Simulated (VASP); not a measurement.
A 70-atom supercell of AlN (wurtzite) holds Al vacancy with a neighbouring N vacancy in charge state +2. It is relaxed twice: without spin polarisation (so with no moment anywhere, and with levels near the Fermi energy partly filled by the smearing), and spin-polarised with the total moment held at 2 μB. An open-shell state with opposite spins and zero total moment was not tried. All values below come from PBE GGA, VASP's PBE PAW potentials (set 64) (plane waves; VASP). Settings: PREC = Normal, LREAL = Auto, ISYM = 0, NELECT = 278.0, EDIFF = 1E-5, 400 eV cut-off, 1×1×1 Γ-centred mesh, Gaussian smearing of 0.050 eV, potentials Al N.

The cell is charged, with a uniform compensating background. The supercell is sampled at Γ alone, which is coarse: total energies, pressure and levels can be off, energies of defects by several tenths of an eV.

Problem. Which of these two states lies lower, and by how much?

Solution. The state with 2 μB lies lower, by 0.44 eV.

The cell is a supercell with a defect, built from AlN (wurtzite).
